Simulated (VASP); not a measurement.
All values below come from r2SCAN meta-GGA, VASP's PBE PAW potentials (set 64) (plane waves; VASP).

A VASP calculation is set up with these files.

**KPOINTS**
```
kpoints
0
G
 10 10 10
0 0 0
```

**INCAR**
```
LREAL = .FALSE.   ! projection in real space or not
LCHARG = .FALSE.
LWAVE = .FALSE.
ENCUT = 400
EDIFFG = -0.01   ! ionic stop
SYSTEM = Yb
SIGMA = 0.1   ! width (eV)
LASPH = .TRUE.   ! aspherical one-centre terms
ISMEAR = 1
LMAXMIX = 6
NELM = 100   ! most electronic steps
NSW = 60   ! most ionic steps
ALGO = Normal   ! blocked Davidson
IBRION = 2   ! conjugate gradients
LMIXTAU = .TRUE.
ISIF = 3   ! ions, shape and volume
EDIFF = 1E-6   ! SCF stop (eV)
PREC = Accurate
METAGGA = R2SCAN
```

POSCAR:
```
Yb
1.0
  0.0000000000   2.7400000000   2.7400000000
  2.7400000000   0.0000000000   2.7400000000
  2.7400000000   2.7400000000   0.0000000000
Yb
1
Cart
  0.0000000000   0.0000000000   0.0000000000
```

POTCAR, in this order: Yb_2 (PBE.64 set). Program: vasp_std.

The full, non-magnetic 4f shell of divalent Yb is frozen in the core of the potential, so the 4f levels are missing from the bands. Energy and stress use the plane-wave basis of the starting cell.

**Question.** What does the run give for the energy per atom (σ→0), volume per atom, band gap (on the k-mesh)?

**Answer.** 
| Quantity | Value |
|---|---|
| energy per atom (σ→0) | -33.454 eV/atom |
| band gap (on the k-mesh) | none (metal, semimetal or under 0.01 eV) |
| volume per atom | 39.08 Å³/atom |

File OSZICAR:
```
...
DAV:   2    -0.334590271223E+02    0.11502E-01   -0.10589E-02   816   0.100E+00    0.340E-01
DAV:   3    -0.334534929285E+02    0.55342E-02   -0.15315E-02   840   0.104E+00    0.108E-01
DAV:   4    -0.334540080718E+02   -0.51514E-03   -0.48155E-04   760   0.204E-01    0.918E-02
DAV:   5    -0.334537896127E+02    0.21846E-03   -0.32045E-04   752   0.183E-01    0.219E-02
DAV:   6    -0.334540124644E+02   -0.22285E-03   -0.26956E-04   760   0.168E-01    0.385E-03
DAV:   7    -0.334540146368E+02   -0.21724E-05   -0.62225E-06   920   0.232E-02    0.180E-03
DAV:   8    -0.334540144856E+02    0.15125E-06   -0.34940E-07   456   0.705E-03
   3 F= -.33454014E+02 E0= -.33453549E+02  d E =-.494982E-02
```

The crystal is elemental Yb in the fcc structure. This run relaxes it. Symmetry was kept, so distortions that lower it aren't found.
